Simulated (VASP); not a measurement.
A cell of HfC (rock salt) near equilibrium:

```xyz
2
Lattice="0.0000 2.3236 2.3236 2.3236 0.0000 2.3236 2.3236 2.3236 0.0000" Properties=species:S:1:pos:R:3 pbc="T T T"
Hf     0.0000     0.0000     0.0000
C      2.3236     2.3236     2.3236
```

Computed with PBE GGA, VASP's PBE PAW potentials (set 64) (plane waves; VASP 6.6.1).

```json
[
 {"run": "as it is", "ΔE (meV/atom)": "0.0", "σxx": "-0.08", "σyy": "-0.08", "σzz": "-0.08", "largest shear component, with its sign (GPa)": "0.00", "largest force (eV/Å)": "0.000"},
 {"run": "after one change", "ΔE (meV/atom)": "18.9", "σxx": "-0.20", "σyy": "2.79", "σzz": "-0.20", "largest shear component, with its sign (GPa)": "0.00", "largest force (eV/Å)": "0.740"}
]
```
Stress is in GPa, positive when the cell is compressed.

Name the change that produced these shifts.
A. uniaxial strain of -1.5 % along y
B. atom 1 (Hf) moved by -0.100 Å along y
C. atom 2 (C) moved by 0.050 Å along x
D. atom 1 (Hf) moved by 0.200 Å along z

B, atom 1 (Hf) moved by -0.100 Å along y

The compound is HfC in the rock salt structure.
